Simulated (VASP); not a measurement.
These are PBE GGA with D3 dispersion (Becke-Johnson damping), VASP's PBE PAW potentials (set 64) (plane waves; VASP 6.6.1) values and carry that method's errors.

Input for VASP

### INCAR
```
SYSTEM = MoSe2 monolayer
PREC = Accurate; ENCUT = 400; LREAL = .FALSE.
LASPH = .TRUE.; ISYM = 0
EDIFF = 1E-6; NELM = 100; ALGO = Normal
LMAXMIX = 4
ISMEAR = 0; SIGMA = 0.05
GGA = PE; IVDW = 12
ISIF = 2
LWAVE = .FALSE.; LCHARG = .FALSE.; LORBIT = 11
LVHAR = .TRUE.
DIPOL = 0.5 0.5 0.5
LDIPOL = .TRUE.; IDIPOL = 3; EFIELD = 0.05
```

KPOINTS_OPT:
```
k-points along high-symmetry lines
15
Line-mode
Reciprocal
  0.000000   0.000000   0.000000 ! GAMMA
  0.500000   0.000000   0.000000 ! M

  0.500000   0.000000   0.000000 ! M
  0.333333   0.333333   0.000000 ! K

  0.333333   0.333333   0.000000 ! K
  0.000000   0.000000   0.000000 ! GAMMA
```

POSCAR:
```
MoSe2 monolayer
1.0
  3.2852342800   0.0000000000   0.0000000000
 -1.6426171400   2.8450967635   0.0000000000
  0.0000000000   0.0000000000  19.3920800014
Mo Se
1 2
direct
  0.6666670000   0.3333330000   0.5000000000
  0.3333330000   0.6666670000   0.5864628476
  0.3333330000   0.6666670000   0.4135371524
```

File KPOINTS:
```
K-points
0
Gamma
  12 12 1
```

POTCAR, in this order: Mo_sv Se (PBE.64 set). Program: vasp_std.

Output of the run:

OUTCAR:
```
 ion  position               nearest neighbor table
   1  0.667  0.333  0.500-   2 2.53   3 2.53   2 2.53   3 2.53   2 2.53   3 2.53
   2  0.333  0.667  0.586-   1 2.53   1 2.53   1 2.53
   3  0.333  0.667  0.414-   1 2.53   1 2.53   1 2.53
 Subroutine IBZKPT returns following result:
 Found     74 irreducible k-points:

 Following reciprocal coordinates:
            Coordinates               Weight
  0.000000  0.000000  0.000000      1.000000
  0.083333  0.000000  0.000000      2.000000
  0.000000  0.083333  0.000000      2.000000
 -0.083333  0.083333  0.000000      2.000000
  0.166667  0.000000  0.000000      2.000000
  0.000000  0.166667  0.000000      2.000000
 -0.166667  0.166667  0.000000      2.000000
  0.250000  0.000000  0.000000      2.000000
  0.000000  0.250000  0.000000      2.000000
 -0.250000  0.250000  0.000000      2.000000
  0.333333  0.000000  0.000000      2.000000
  0.000000  0.333333  0.000000      2.000000
 -0.333333  0.333333  0.000000      2.000000
  0.416667 -0.000000  0.000000      2.000000
  0.000000  0.416667  0.000000      2.000000
 -0.416667  0.416667  0.000000      2.000000
  0.500000  0.000000  0.000000      1.000000
  0.000000  0.500000  0.000000      1.000000
  0.500000  0.500000  0.000000      1.000000
  0.083333  0.083333  0.000000      2.000000
 -0.083333  0.166667  0.000000      2.000000
 -0.166667  0.083333  0.000000      2.000000
  0.166667  0.083333  0.000000      2.000000
 -0.083333  0.250000  0.000000      2.000000
 -0.250000  0.166667  0.000000      2.000000
 -0.166667  0.250000  0.000000      2.000000
  0.083333  0.166667  0.000000      2.000000
  0.250000 -0.083333  0.000000      2.000000
  0.250000  0.083333  0.000000      2.000000
 -0.083333  0.333333  0.000000      2.000000
 -0.333333  0.250000  0.000000      2.000000
...
```

### OSZICAR
```
       N       E                     dE             d eps       ncg     rms          rms(c)
DAV:   1     0.127052580041E+03    0.12705E+03   -0.12470E+04  3644   0.993E+02
DAV:   2    -0.124805722353E+02   -0.13953E+03   -0.13781E+03  3402   0.226E+02
DAV:   3    -0.208914425732E+02   -0.84109E+01   -0.83843E+01  3471   0.514E+01
DAV:   4    -0.209903857482E+02   -0.98943E-01   -0.98541E-01  3271   0.579E+00
DAV:   5    -0.209920646486E+02   -0.16789E-02   -0.16762E-02  3284   0.712E-01    0.177E+01
DAV:   6    -0.203769766015E+02    0.61509E+00   -0.90150E+00  2790   0.189E+01    0.527E+00
DAV:   7    -0.202114983520E+02    0.16548E+00   -0.61044E+00  2758   0.138E+01    0.497E+00
DAV:   8    -0.199810619301E+02    0.23044E+00   -0.11795E+00  2723   0.667E+00    0.101E+00
DAV:   9    -0.199791995435E+02    0.18624E-02   -0.57266E-02  3103   0.148E+00    0.668E-01
DAV:  10    -0.199765454632E+02    0.26541E-02   -0.11352E-02  2969   0.740E-01    0.161E-01
DAV:  11    -0.199760823246E+02    0.46314E-03   -0.86595E-04  3299   0.187E-01    0.471E-02
DAV:  12    -0.199759129915E+02    0.16933E-03   -0.27027E-04  3234   0.899E-02    0.271E-02
DAV:  13    -0.199759169792E+02   -0.39877E-05   -0.24036E-04  3213   0.614E-02    0.257E-02
DAV:  14    -0.199761029847E+02   -0.18601E-03   -0.56561E-05  3129   0.356E-02    0.983E-03
DAV:  15    -0.199762271751E+02   -0.12419E-03   -0.19994E-05  3172   0.259E-02    0.109E-02
DAV:  16    -0.199762728760E+02   -0.45701E-04   -0.68558E-06  2845   0.149E-02    0.415E-03
DAV:  17    -0.199763035423E+02   -0.30666E-04   -0.28581E-06  2642   0.645E-03    0.306E-03
DAV:  18    -0.199763185249E+02   -0.14983E-04   -0.25703E-06  2480   0.430E-03    0.143E-03
DAV:  19    -0.199763298331E+02   -0.11308E-04   -0.30264E-07  1939   0.193E-03    0.117E-03
DAV:  20    -0.199763458467E+02   -0.16014E-04   -0.10766E-06  2375   0.288E-03    0.577E-04
DAV:  21    -0.199763514384E+02   -0.55917E-05   -0.33646E-07  2280   0.142E-03    0.599E-04
DAV:  22    -0.199763526052E+02   -0.11668E-05   -0.48095E-08  1636   0.785E-04    0.154E-04
DAV:  23    -0.199763530876E+02   -0.48236E-06   -0.24291E-08  1636   0.421E-04
   1 F= -.21017638E+02 E0= -.21017638E+02  d E =-.812411E-22
       N       E                     dE             ncg
```

**OUTCAR**
```
------------------------ aborting loop because EDIFF is reached ----------------------------------------
 Edisp (eV)   -1.04128
  FORCE on cell =-STRESS in cart. coord.  units (eV):
  Direction    XX          YY          ZZ          XY          YZ          ZX
  --------------------------------------------------------------------------------------
  Total      -0.15141    -0.15139    -0.15116     0.00002    -0.00000    -0.00000
  in kB      -1.33834    -1.33817    -1.33618     0.00022    -0.00000    -0.00000
  external pressure =       -1.34 kB  Pullay stress =        0.00 kB
  volume of cell :      181.25
      direct lattice vectors                 reciprocal lattice vectors
     3.285234280  0.000000000  0.000000000     0.304392294  0.175740947  0.000000000
    -1.642617140  2.845096763  0.000000000     0.000000000  0.351481894  0.000000000
     0.000000000  0.000000000 19.392080001     0.000000000  0.000000000  0.051567444
 POSITION                                       TOTAL-FORCE (eV/Angst)
 -----------------------------------------------------------------------------------
      1.64262      0.94836      9.69604        -0.000057      0.000032      0.005028
     -0.00000      1.89673     11.37273         0.000029     -0.000016     -0.008631
     -0.00000      1.89673      8.01935         0.000029     -0.000016      0.003603
 -----------------------------------------------------------------------------------
    total drift:                               -0.000000      0.000000      0.000007
  FREE ENERGIE OF THE ION-ELECTRON SYSTEM (eV)
  ---------------------------------------------------
  free  energy   TOTEN  =       -21.0176378255 eV

  energy  without entropy=      -21.0176378255  energy(sigma->0) =      -21.01763783

 total charge

# of ion       s       p       d       tot
------------------------------------------
    1        2.272   6.187   3.943  12.402
    2        1.478   2.331   0.062   3.871
    3        1.478   2.330   0.062   3.870
--------------------------------------------------
tot          5.228  10.848   4.067  20.143
```
(Selected blocks of OUTCAR.)

The cell holds a wide vacuum, so values per volume refer to the whole cell. The sign of EFIELD follows VASP, where electrons move along the field's direction.

The cell is a sheet with vacuum, built from a generated structure.
